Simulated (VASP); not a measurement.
Computed with PBEsol GGA, VASP's PBE PAW potentials (set 64) (plane waves; VASP 6.6.1).

Input for VASP

INCAR:
```
LREAL  =  .False.   # projection in real space or not
ISIF  =  2   # forces and stress, cell fixed
PREC  =  Accurate
LCHARG  =  .True.
EDIFF  =  1E-7   # SCF stop (eV)
LWAVE  =  .False.
NELM  =  100
LASPH  =  .True.   # aspherical one-centre terms
LMAXMIX  =  4   # l cut-off of mixed one-centre charges
NEDOS  =  601
ENCUT  =  400   # plane-wave cut-off (eV)
SYSTEM  =  Mg3Sb2
ISMEAR  =  -5   # tetrahedra, Bloechl
GGA  =  PS   # PBEsol
ALGO  =  Normal   # blocked Davidson
LORBIT  =  11   # lm-projected
```

### KPOINTS
```
Automatic mesh
0
Gamma
6 6 4
0 0 0
```

File POSCAR:
```
Mg3Sb2
1
    2.2790155319    -3.9473708510    -0.0000000000
    2.2790155319     3.9473708510     0.0000000000
    0.0000000000     0.0000000000     7.1789975722
Mg Sb
3 2
Direct
  1.0000000000   0.0000000000   0.0000000000
  0.3333330000   0.6666670000   0.6329262257
  0.6666670000   0.3333330000   0.3670737743
  0.3333330000   0.6666670000   0.2238881102
  0.6666670000   0.3333330000   0.7761118898
```

POTCAR, in this order: Mg Sb (PBE.64 set). Program: vasp_std.

Output of the run:

OSZICAR:
```
       N       E                     dE             d eps       ncg     rms          rms(c)
DAV:   1     0.389930015445E+02    0.38993E+02   -0.44844E+03   576   0.811E+02
DAV:   2    -0.135374324752E+02   -0.52530E+02   -0.48685E+02   716   0.128E+02
DAV:   3    -0.167242635233E+02   -0.31868E+01   -0.31408E+01   740   0.327E+01
DAV:   4    -0.167796403333E+02   -0.55377E-01   -0.55255E-01   680   0.476E+00
DAV:   5    -0.167805259321E+02   -0.88560E-03   -0.88549E-03   696   0.728E-01    0.431E+00
DAV:   6    -0.162678019217E+02    0.51272E+00   -0.68389E-01   632   0.378E+00    0.263E+00
DAV:   7    -0.161510700501E+02    0.11673E+00   -0.45056E-01   680   0.315E+00    0.102E+00
DAV:   8    -0.161472516620E+02    0.38184E-02   -0.19810E-02   656   0.891E-01    0.459E-02
DAV:   9    -0.161472102182E+02    0.41444E-04   -0.63143E-04   672   0.186E-01    0.306E-02
DAV:  10    -0.161472229303E+02   -0.12712E-04   -0.57490E-05   672   0.504E-02    0.993E-03
DAV:  11    -0.161472267766E+02   -0.38463E-05   -0.84429E-06   652   0.182E-02    0.475E-03
DAV:  12    -0.161472266334E+02    0.14327E-06   -0.24194E-06   688   0.849E-03    0.153E-03
DAV:  13    -0.161472266632E+02   -0.29805E-07   -0.19124E-07   584   0.295E-03
   1 F= -.16147227E+02 E0= -.16147227E+02  d E =0.000000E+00
```

### OUTCAR
```
------------------------ aborting loop because EDIFF is reached ----------------------------------------
  FORCE on cell =-STRESS in cart. coord.  units (eV):
  Direction    XX          YY          ZZ          XY          YZ          ZX
  --------------------------------------------------------------------------------------
  Total       -0.0144923     -0.0144923     -0.0334944      0.0000000      0.0000000      0.0000000
  in kB       -0.1797621     -0.1797621     -0.4154647      0.0000000      0.0000000      0.0000000
  external PRESSURE =      -0.2583296 kB  Pullay stress =       0.0000000 kB
  volume of cell :      129.17
      direct lattice vectors                 reciprocal lattice vectors
     2.279015532 -3.947370851  0.000000000     0.219392976 -0.126666589  0.000000000
     2.279015532  3.947370851  0.000000000     0.219392976  0.126666589  0.000000000
     0.000000000  0.000000000  7.178997572     0.000000000  0.000000000  0.139295214
 POSITION                                       TOTAL-FORCE (eV/Angst)
 -----------------------------------------------------------------------------------
      0.00000      0.00000      0.00000        -0.000000     -0.000000      0.000000
      2.27902      1.31579      4.54378        -0.000000     -0.000000     -0.008043
      2.27902     -1.31579      2.63522         0.000000     -0.000000      0.008043
      2.27902      1.31579      1.60729        -0.000000     -0.000000     -0.002056
      2.27902     -1.31579      5.57171         0.000000      0.000000      0.002056
 -----------------------------------------------------------------------------------
    total drift:                               -0.000000     -0.000000      0.000000
  FREE ENERGIE OF THE ION-ELECTRON SYSTEM (eV)
  ---------------------------------------------------
  free  energy   TOTEN  =       -16.1472266632 eV

  energy  without entropy=      -16.1472266632  energy(sigma->0) =      -16.14722666

 total charge

# of ion       s       p       d       tot
------------------------------------------
    1        0.150   0.102   0.020   0.271
    2        0.182   0.134   0.023   0.340
    3        0.182   0.134   0.023   0.340
    4        1.123   1.421   0.012   2.556
    5        1.123   1.421   0.012   2.556
--------------------------------------------------
tot          2.761   3.211   0.091   6.064
```
(Selected blocks of OUTCAR.)

The compound is Mg3Sb2 in the a-la2o3 structure. It was relaxed first.
